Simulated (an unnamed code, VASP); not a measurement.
**TiTe2: VASP beside the unnamed code**

One calculation is typed for both programs; each brings its own data sets. How far apart do they land? The cell is taken from a series of runs on this material, whose earlier steps may have relaxed, scaled, displaced or heated it; both programs get it as it stands.

Calculated with the unnamed code; plane waves, with VASP 6.6.1 beside it; PBE.

## Step 1: The structure

The cell holds 3 atoms: 1 Ti and 2 Te. Cell: a = 3.748 Å, b = 3.889 Å, c = 31.000 Å, α = 90.0°, β = 90.0°, γ = 118.8°. Vacuum lies along c.

As a file:

```
Ti Te
1.0
     3.74787    0.00000    0.00000
    -1.87393    3.40804    0.00000
     0.00000    0.00000   31.00000
Ti Te
1 2
Direct
  0.33591 0.67181 0.32258
  0.66538 0.33076 0.37938
  0.66538 0.33076 0.26579
```

## Step 2: VASP: zone-centre phonons, PBE, pair 1

Second derivatives magnify differences that forces hide, and they need a tight electronic threshold.

Lines of VASP's logs that name or quote its potential files are left out.

INCAR

```
SYSTEM = TiTe2
PREC = Accurate
ENCUT = 500
EDIFF = 1E-08
NELM = 120
ISMEAR = 0
SIGMA = 0.01
LREAL = .FALSE.
ALGO = Normal
GGA = PE
NBANDS = 18
LASPH = .TRUE.
LORBIT = 11
LWAVE = .FALSE.
LCHARG = .FALSE.
ISIF = 2
IBRION = 8
GGA_COMPAT = .FALSE.
EFERMI = MIDGAP
NELMDL = -8
KPAR = 2
```

POSCAR

```
TiTe2
1.0
    3.7478685862      0.0000000000      0.0000000000
   -1.8739342931      3.4080368761      0.0000000000
    0.0000000000      0.0000000000     31.0000000000
Ti Te
1 2
Direct
    0.3359056123      0.6718112245      0.3225806452
    0.6653805272      0.3307610543      0.3793758064
    0.6653805272      0.3307610543      0.2657854840
```

KPOINTS

```
Automatic mesh
0
Gamma
12 12 1
0 0 0
```

The projector-augmented-wave data sets are Ti_sv and Te (PBE family, release 64).

Launch:

```
$ mpirun -np 2 vasp_std
```

Numbers of over 12 decimals in the logs are rounded to 6 here.

The program printed:

```text
[banner, memory and clock lines left out]
running    2 mpi-ranks, on    1 nodes
 distrk:  each k-point on    1 cores,    2 groups
 distr:  one band on    1 cores,    1 groups

 POSCAR found type information on POSCAR TiTe
 POSCAR found :  2 types and       3 ions
 LDA part: xc-table for (Slater+PW92), standard interpolation
 POSCAR, INCAR and KPOINTS ok, starting setup
 FFT: planning ... GRIDC
 FFT: planning ... GRID_SOFT
 FFT: planning ... GRID
 WAVECAR not read
 entering main loop
       N       E                     dE             d eps       ncg     rms          rms(c)
DAV:   1     0.145941771446E+03    0.14594E+03   -0.97961E+03  1900   0.925E+02
DAV:   2     0.649876435204E+00   -0.14529E+03   -0.14289E+03  2150   0.216E+02
DAV:   3    -0.172597700892E+02   -0.17910E+02   -0.17851E+02  2866   0.703E+01
DAV:   4    -0.183149477288E+02   -0.10552E+01   -0.10503E+01  2176   0.165E+01
DAV:   5    -0.184105736900E+02   -0.95626E-01   -0.95551E-01  2368   0.404E+00
DAV:   6    -0.184116110015E+02   -0.10373E-02   -0.10372E-02  2110   0.520E-01
DAV:   7    -0.184116477574E+02   -0.36756E-04   -0.36755E-04  2374   0.855E-02
DAV:   8    -0.184116480460E+02   -0.28859E-06   -0.28851E-06  2136   0.875E-03    0.117E+01
DAV:   9    -0.193923309524E+02   -0.98068E+00   -0.50779E+01  1884   0.406E+01    0.193E+01
DAV:  10    -0.165017252454E+02    0.28906E+01   -0.60250E+01  2096   0.417E+01    0.706E+00
DAV:  11    -0.160299730798E+02    0.47175E+00   -0.14548E+00  1716   0.782E+00    0.379E+00
DAV:  12    -0.158488937048E+02    0.18108E+00   -0.17369E+00  2192   0.857E+00    0.195E+00
DAV:  13    -0.158496142223E+02   -0.72052E-03   -0.44797E-01  1652   0.527E+00    0.123E+00
DAV:  14    -0.158315099376E+02    0.18104E-01   -0.11560E-01  1638   0.255E+00    0.329E-01
[...]
DAV:  25    -0.158312683981E+02   -0.33282E-05   -0.13575E-07  1688   0.261E-03    0.208E-03
DAV:  26    -0.158312704433E+02   -0.20452E-05   -0.99387E-08  1892   0.183E-03    0.441E-04
DAV:  27    -0.158312722391E+02   -0.17958E-05   -0.43821E-08  1522   0.751E-04    0.478E-04
DAV:  28    -0.158312724932E+02   -0.25404E-06   -0.31430E-09  1534   0.389E-04    0.465E-04
DAV:  29    -0.158312730595E+02   -0.56629E-06   -0.65267E-09  1260   0.241E-04    0.125E-04
DAV:  30    -0.158312731512E+02   -0.91728E-07   -0.24008E-10  1320   0.187E-04    0.618E-05
DAV:  31    -0.158312732010E+02   -0.49853E-07    0.64421E-10   996   0.888E-05    0.522E-05
DAV:  32    -0.158312732101E+02   -0.90986E-08    0.86942E-10   910   0.541E-05
   1 F= -.15831273E+02 E0= -.15831273E+02  d E =-.170503E-44
 Linear response reoptimize wavefunctions to high precision
DAV:   1    -0.158312732167E+02   -0.65425E-08    0.89166E-10  1174   0.288E-05
DAV:   2    -0.158312732167E+02    0.27285E-10    0.93054E-10   900   0.125E-05
 Linear response DOF=           6
 Linear response progress:
  Degree of freedom:   1/  6
       N       E                     dE             d eps       ncg     rms          rms(c)
RMM:   1    -0.734630979199E+00   -0.73463E+00    0.99904E+00  2699   0.133E+02
RMM:   2    -0.698423981816E+00    0.36207E-01   -0.34924E-01  4415   0.457E+00    0.209E-01
RMM:   3    -0.696005779417E+00    0.24182E-02   -0.21512E-02  4991   0.938E-01    0.111E-01
RMM:   4    -0.696456941213E+00   -0.45116E-03   -0.16917E-02  5593   0.468E-01    0.418E-02
RMM:   5    -0.697743708267E+00   -0.12868E-02   -0.82906E-04  5790   0.143E-01    0.218E-02
RMM:   6    -0.698495898054E+00   -0.75219E-03   -0.25863E-04  5413   0.717E-02    0.168E-02
RMM:   7    -0.698520593246E+00   -0.24695E-04   -0.51591E-05  5512   0.359E-02    0.292E-03
RMM:   8    -0.698438723690E+00    0.81870E-04   -0.21542E-05  6251   0.160E-02    0.128E-03
RMM:   9    -0.698468608007E+00   -0.29884E-04   -0.25955E-05  6420   0.713E-03    0.322E-04
RMM:  10    -0.698470542250E+00   -0.19342E-05   -0.17273E-05  6752   0.354E-03    0.260E-04
RMM:  11    -0.698482063276E+00   -0.11521E-04   -0.81365E-06  5983   0.215E-03    0.956E-05
RMM:  12    -0.698480942817E+00    0.11205E-05   -0.65086E-06  6488   0.128E-03    0.360E-05
[...]
RMM:  11    -0.706276701449E+00   -0.19961E-04   -0.32427E-06  3343   0.248E-03    0.886E-05
RMM:  12    -0.706280424435E+00   -0.37230E-05   -0.29833E-06  3626   0.148E-03    0.799E-05
RMM:  13    -0.706278057501E+00    0.23669E-05   -0.27551E-06  3670   0.956E-04    0.249E-05
RMM:  14    -0.706278665804E+00   -0.60830E-06   -0.24344E-06  3659   0.685E-04    0.202E-05
RMM:  15    -0.706278843284E+00   -0.17748E-06   -0.22190E-06  3723   0.535E-04    0.162E-05
RMM:  16    -0.706279886791E+00   -0.10435E-05   -0.20197E-06  3271   0.462E-04    0.223E-05
RMM:  17    -0.706279236879E+00    0.64991E-06   -0.18580E-06  3314   0.404E-04    0.664E-06
RMM:  18    -0.706279107573E+00    0.12931E-06   -0.17230E-06  3660   0.348E-04    0.669E-06
RMM:  19    -0.706279135713E+00   -0.28140E-07   -0.15948E-06  3559   0.311E-04    0.903E-06
RMM:  20    -0.706279112240E+00    0.23473E-07   -0.14886E-06  3269   0.287E-04    0.118E-05
RMM:  21    -0.706279354551E+00   -0.24231E-06   -0.13850E-06  3293   0.275E-04    0.106E-05
RMM:  22    -0.706279365910E+00   -0.11359E-07   -0.12962E-06  3221   0.250E-04    0.122E-05
RMM:  23    -0.706279380034E+00   -0.14124E-07   -0.12086E-06  2885   0.235E-04    0.141E-05
[...]
RMM:  10    -0.737551176691E+00   -0.56011E-05   -0.15566E-05  3483   0.570E-03    0.491E-04
RMM:  11    -0.737549876740E+00    0.13000E-05   -0.11869E-05  3441   0.415E-03    0.178E-04
RMM:  12    -0.737554039831E+00   -0.41631E-05   -0.91656E-06  3432   0.331E-03    0.121E-04
RMM:  13    -0.737552690798E+00    0.13490E-05   -0.79886E-06  3476   0.266E-03    0.115E-04
RMM:  14    -0.737553337872E+00   -0.64707E-06   -0.57915E-06  3171   0.245E-03    0.801E-05
[...]
RMM:  18    -0.737553197758E+00   -0.57594E-07   -0.22423E-06  3505   0.124E-03    0.168E-04
RMM:  19    -0.737553134833E+00    0.62925E-07   -0.17939E-06  3283   0.113E-03    0.253E-04
RMM:  20    -0.737553278488E+00   -0.14365E-06   -0.14390E-06  3382   0.958E-04    0.307E-04
RMM:  21    -0.737553375692E+00   -0.97204E-07   -0.11671E-06  3239   0.852E-04    0.370E-04
RMM:  22    -0.737553523590E+00   -0.14790E-06   -0.97064E-07  3232   0.754E-04    0.429E-04
RMM:  23    -0.737553515707E+00    0.78828E-08   -0.77526E-07  3110   0.641E-04    0.443E-04
RMM:  24    -0.737553557168E+00   -0.41461E-07   -0.64983E-07  3213   0.566E-04    0.468E-04
RMM:  25    -0.737553549778E+00    0.73908E-08   -0.53299E-07  2985   0.506E-04    0.477E-04
 first order change of Fermi-energy   0.22668E-04
 force on displaced ion       1 direction 3 :   0.000  -0.003  -8.352
 Linear response progress:
  Degree of freedom:   4/  6
       N       E                     dE             d eps       ncg     rms          rms(c)
RMM:   1    -0.423362006222E-01   -0.42336E-01    0.17506E-02  6442   0.101E+00
RMM:   2    -0.414779099109E-01    0.85829E-03   -0.35835E-03  5483   0.316E-01    0.753E-02
RMM:   3    -0.417135218344E-01   -0.23561E-03   -0.71736E-04  6249   0.119E-01    0.430E-02
RMM:   4    -0.418076002168E-01   -0.94078E-04   -0.13352E-04  6640   0.478E-02    0.323E-02
RMM:   5    -0.419923782402E-01   -0.18478E-03   -0.46561E-05  5703   0.357E-02    0.421E-03
RMM:   6    -0.419912225100E-01    0.11557E-05   -0.12418E-05  6751   0.147E-02    0.371E-03
RMM:   7    -0.419884705516E-01    0.27520E-05   -0.38932E-06  6501   0.728E-03    0.240E-03
RMM:   8    -0.419866860743E-01    0.17845E-05   -0.20088E-06  6311   0.420E-03    0.456E-04
RMM:   9    -0.419877104027E-01   -0.10243E-05   -0.18715E-06  7096   0.202E-03    0.262E-04
RMM:  10    -0.419879479433E-01   -0.23754E-06    0.95213E-07  7179   0.944E-04    0.136E-04
RMM:  11    -0.419881111546E-01   -0.16321E-06   -0.88853E-07  7056   0.506E-04    0.426E-05
RMM:  12    -0.419880319343E-01    0.79220E-07    0.78719E-07  7193   0.280E-04    0.192E-05
RMM:  13    -0.419880634926E-01   -0.31558E-07   -0.40056E-07  7184   0.151E-04    0.105E-05
RMM:  14    -0.419880657266E-01   -0.22341E-08    0.21846E-07  7190   0.861E-05    0.381E-06
RMM:  15    -0.419880552981E-01    0.10429E-07   -0.14317E-07  7121   0.458E-05    0.298E-06
RMM:  16    -0.419880611214E-01   -0.58233E-08    0.56363E-08  7152   0.259E-05    0.110E-06
 first order change of Fermi-energy  -0.28540E-03
 force on displaced ion       2 direction 1 :  -1.732   0.023  -0.003
 Linear response progress:
  Degree of freedom:   5/  6
       N       E                     dE             d eps       ncg     rms          rms(c)
RMM:   1    -0.436127244040E-01   -0.43613E-01    0.20132E-02  3726   0.101E+00
RMM:   2    -0.426069716589E-01    0.10058E-02   -0.37973E-03  3210   0.318E-01    0.755E-02
RMM:   3    -0.428249634003E-01   -0.21799E-03   -0.72812E-04  3610   0.122E-01    0.430E-02
RMM:   4    -0.429127659934E-01   -0.87803E-04   -0.13648E-04  3761   0.522E-02    0.337E-02
RMM:   5    -0.430353814015E-01   -0.12262E-03   -0.49140E-05  3220   0.473E-02    0.293E-02
RMM:   6    -0.430905773443E-01   -0.55196E-04   -0.22012E-05  3130   0.380E-02    0.498E-03
RMM:   7    -0.430878345901E-01    0.27428E-05   -0.81528E-06  4069   0.142E-02    0.332E-03
RMM:   8    -0.430832472288E-01    0.45874E-05   -0.16842E-06  4069   0.533E-03    0.865E-04
RMM:   9    -0.430839605165E-01   -0.71329E-06   -0.16755E-06  4098   0.248E-03    0.347E-04
RMM:  10    -0.430840210411E-01   -0.60525E-07   -0.71115E-07  4168   0.121E-03    0.186E-04
RMM:  11    -0.430844625335E-01   -0.44149E-06    0.96901E-08  4186   0.650E-04    0.627E-05
RMM:  12    -0.430845014540E-01   -0.38920E-07    0.26866E-07  4131   0.359E-04    0.233E-05
RMM:  13    -0.430844914218E-01    0.10032E-07   -0.21238E-08  4128   0.200E-04    0.159E-05
RMM:  14    -0.430844954988E-01   -0.40770E-08   -0.11890E-08  4188   0.105E-04    0.132E-05
 first order change of Fermi-energy  -0.34977E+00
 force on displaced ion       2 direction 2 :   0.000  -2.108   0.260
 Linear response progress:
  Degree of freedom:   6/  6
       N       E                     dE             d eps       ncg     rms          rms(c)
RMM:   1    -0.797426424760E-01   -0.79743E-01    0.35985E-02  3684   0.113E+00
RMM:   2    -0.786454386218E-01    0.10972E-02   -0.44839E-03  3386   0.319E-01    0.108E-01
RMM:   3    -0.788349736922E-01   -0.18954E-03   -0.98691E-04  2987   0.228E-01    0.132E-01
RMM:   4    -0.786081434126E-01    0.22683E-03   -0.39760E-04  2964   0.164E-01    0.457E-02
RMM:   5    -0.786267713745E-01   -0.18628E-04   -0.13358E-04  3807   0.599E-02    0.293E-02
RMM:   6    -0.786549012899E-01   -0.28130E-04   -0.37471E-05  3626   0.323E-02    0.137E-02
RMM:   7    -0.786556813842E-01   -0.78009E-06   -0.10235E-05  3745   0.155E-02    0.552E-03
RMM:   8    -0.786554999729E-01    0.18141E-06   -0.39079E-06  3828   0.843E-03    0.189E-03
RMM:   9    -0.786564894038E-01   -0.98943E-06   -0.17460E-06  4028   0.384E-03    0.641E-04
RMM:  10    -0.786576946131E-01   -0.12052E-05   -0.46359E-07  3978   0.175E-03    0.396E-04
RMM:  11    -0.786588287270E-01   -0.11341E-05    0.12206E-07  3843   0.104E-03    0.139E-04
RMM:  12    -0.786590249606E-01   -0.19623E-06   -0.73882E-07  3886   0.546E-04    0.864E-05
RMM:  13    -0.786599896391E-01   -0.96468E-06   -0.29991E-07  3569   0.463E-04    0.762E-05
RMM:  14    -0.786603132915E-01   -0.32365E-06   -0.37181E-07  3656   0.246E-04    0.399E-05
RMM:  15    -0.786604298274E-01   -0.11654E-06   -0.21793E-07  3964   0.136E-04    0.214E-05
RMM:  16    -0.786604838454E-01   -0.54018E-07   -0.81262E-08  3665   0.106E-04    0.122E-05
RMM:  17    -0.786604771802E-01    0.66652E-08   -0.34483E-08  3910   0.483E-05    0.854E-06
 first order change of Fermi-energy   0.66688E+00
 force on displaced ion       2 direction 3 :  -0.000   0.295  -7.082
 Linear response finished
```

Hardware: 2 MPI ranks of Intel Xeon 6975P-C (Granite Rapids), shared host.

Parts of OUTCAR (step 2):

```text
ion  position               nearest neighbor table
   1  0.336  0.672  0.323-   2 2.82   3 2.82   2 2.82   3 2.82   2 2.85   3 2.85
   2  0.665  0.331  0.379-   1 2.82   1 2.82   1 2.85   3 3.52
   3  0.665  0.331  0.266-   1 2.82   1 2.82   1 2.85   2 3.52

  LATTYP: Found a base centered orthorhombic cell.
 ALAT       =     3.7478685862
 B/A-ratio  =     1.8186533480
 C/A-ratio  =     8.2713679221

 Subroutine GETGRP returns: Found  4 space group operations
 (whereof  2 operations were pure point group operations)

The static configuration has the point symmetry C_1h.
 The point group associated with its full space group is C_2v.

 Found     43 irreducible k-points:

   k-points           NKPTS =     43   k-points in BZ     NKDIM =     43   number of bands    NBANDS=     18

   dimension x,y,z NGX =    28 NGY =   28 NGZ =  240
   dimension x,y,z NGXF=    56 NGYF=   56 NGZF=  480

   ENCUT  =  500.0 eV  36.75 Ry    6.06 a.u.   6.83  7.09 56.52*2*pi/ulx,y,z

   NELECT =      24.0000    total number of electrons

 k-points in reciprocal lattice and weights: Automatic mesh
   0.00000000  0.00000000  0.00000000       0.007
   0.08333333 -0.00000000  0.00000000       0.028
   0.16666667 -0.00000000  0.00000000       0.028
   0.25000000 -0.00000000  0.00000000       0.028
   0.33333333 -0.00000000  0.00000000       0.028
   0.41666667 -0.00000000  0.00000000       0.028
   0.50000000 -0.00000000  0.00000000       0.014
   0.00000000  0.08333333  0.00000000       0.014
   0.08333333  0.08333333  0.00000000       0.028
[...]
0.16666667  0.41666667  0.00000000       0.014
   0.00000000  0.50000000  0.00000000       0.007

 average (electrostatic) potential at core
       1 -84.3085       2 -96.5911       3 -96.5911

  Total       -0.6135433     -2.0292140      0.0391069      0.0000000      0.0000000      0.0000000
  in kB       -2.4825925     -8.2108496      0.1582392      0.0000000      0.0000000      0.0000000
  external PRESSURE =      -3.5117343 kB  Pullay stress =       0.0000000 kB

  energy-cutoff  :      500.00
  volume of cell :      395.96
      direct lattice vectors                 reciprocal lattice vectors
     3.747868586  0.000000000  0.000000000     0.266818320  0.146712028  0.000000000
    -1.873934293  3.408036876  0.000000000     0.000000000  0.293424055  0.000000000
     0.000000000  0.000000000 31.000000000     0.000000000  0.000000000  0.032258065

 POSITION                                       TOTAL-FORCE (eV/Angst)
 -----------------------------------------------------------------------------------
      0.00000      2.28956     10.00000        -0.000000      0.001268      0.000000
      1.87393      1.12725     11.76065         0.000000     -0.000634      0.015045
      1.87393      1.12725      8.23935         0.000000     -0.000634     -0.015045
 -----------------------------------------------------------------------------------
    total drift:                                0.000000      0.000109     -0.000053

 Eigenvectors and eigenvalues of the dynamical matrix
 ----------------------------------------------------

   1 f  =    7.120411 THz    44.738863 2PiTHz  237.511351 cm-1    29.447641 meV
             X         Y         Z           dx          dy          dz
      0.000000  2.289557 10.000000    -0.000000    0.000000    0.916962
      1.873934  1.127246 11.760650     0.000000    0.019672   -0.281431
      1.873934  1.127246  8.239350     0.000000   -0.019672   -0.281431

   2 f  =    5.941110 THz    37.329095 2PiTHz  198.174097 cm-1    24.570445 meV
             X         Y         Z           dx          dy          dz
      0.000000  2.289557 10.000000    -0.000000    0.914543   -0.000000
      1.873934  1.127246 11.760650     0.000000   -0.280065    0.058042
      1.873934  1.127246  8.239350     0.000000   -0.280065   -0.058042

   3 f  =    5.499346 THz    34.553407 2PiTHz  183.438422 cm-1    22.743455 meV
             X         Y         Z           dx          dy          dz
      0.000000  2.289557 10.000000    -0.917533   -0.000000    0.000000
      1.873934  1.127246 11.760650     0.281187    0.000000   -0.000000
      1.873934  1.127246  8.239350     0.281187    0.000000    0.000000

   4 f  =    4.357700 THz    27.380240 2PiTHz  145.357241 cm-1    18.021993 meV
             X         Y         Z           dx          dy          dz
      0.000000  2.289557 10.000000    -0.000000   -0.075240    0.000000
      1.873934  1.127246 11.760650     0.000000    0.023203    0.704721
      1.873934  1.127246  8.239350    -0.000000    0.023203   -0.704721

   5 f  =    1.574686 THz     9.894046 2PiTHz   52.525880 cm-1     6.512376 meV
             X         Y         Z           dx          dy          dz
      0.000000  2.289557 10.000000    -0.000000    0.000000    0.025775
      1.873934  1.127246 11.760650     0.000000   -0.706833   -0.007417
      1.873934  1.127246  8.239350    -0.000000    0.706833   -0.007417

   6 f  =    1.361710 THz     8.555874 2PiTHz   45.421747 cm-1     5.631576 meV
             X         Y         Z           dx          dy          dz
      0.000000  2.289557 10.000000     0.000000   -0.000000   -0.000000
      1.873934  1.127246 11.760650    -0.707107   -0.000000   -0.000000
      1.873934  1.127246  8.239350     0.707107    0.000000   -0.000000

   7 f/i=    0.000954 THz     0.005995 2PiTHz    0.031828 cm-1     0.003946 meV
             X         Y         Z           dx          dy          dz
      0.000000  2.289557 10.000000    -0.000000    0.397429   -0.000000
      1.873934  1.127246 11.760650    -0.000000    0.648865   -0.000148
      1.873934  1.127246  8.239350    -0.000000    0.648865    0.000148

   8 f/i=    0.001165 THz     0.007323 2PiTHz    0.038875 cm-1     0.004820 meV
             X         Y         Z           dx          dy          dz
      0.000000  2.289557 10.000000     0.397659    0.000000   -0.000000
      1.873934  1.127246 11.760650     0.648794    0.000000   -0.000000
      1.873934  1.127246  8.239350     0.648794    0.000000   -0.000000

   9 f/i=    0.005465 THz     0.034339 2PiTHz    0.182302 cm-1     0.022603 meV
             X         Y         Z           dx          dy          dz
      0.000000  2.289557 10.000000     0.000000    0.000000    0.398141
      1.873934  1.127246 11.760650     0.000000    0.000453    0.648646
      1.873934  1.127246  8.239350     0.000000   -0.000453    0.648646

 ELASTIC MODULI CONTR FROM IONIC RELAXATION (kBar)
 Direction    XX          YY          ZZ          XY          YZ          ZX
 --------------------------------------------------------------------------------
 XX         -31.1955    -15.8697    -74.9960      0.0000     -0.0000      0.0000
 YY         -15.8697    -23.7626    -71.1435     -0.0000      0.0000     -0.0000
 ZZ         -74.9960    -71.1435   -249.6704      0.0000      0.0000      0.0000
 XY           0.0000     -0.0000      0.0000    -12.3380      0.0000      0.0000
 YZ          -0.0000      0.0000      0.0000      0.0000    -35.8057      0.0000
 ZX           0.0000     -0.0000      0.0000      0.0000      0.0000    -15.0808
 --------------------------------------------------------------------------------
```

This run has no spin polarisation, so a moment on Ti, if there is one, isn't seen.

[end of part 1 of 2]

[Lines on the potential files, build, host, timing and source positions are cut from VASP's logs without a mark.]

[Logs are printed without paths, hosts, clocks, repeated set-up lines and the standing remarks that a program may print on its own settings, such as how far it seeks lower states.]

[Hosts, paths, dates, database ids (printed as entryN), source tags and the programs' standing remarks are cut or masked in the printed files.]

[VASP runs that did not converge can be left out without a line of their own.]
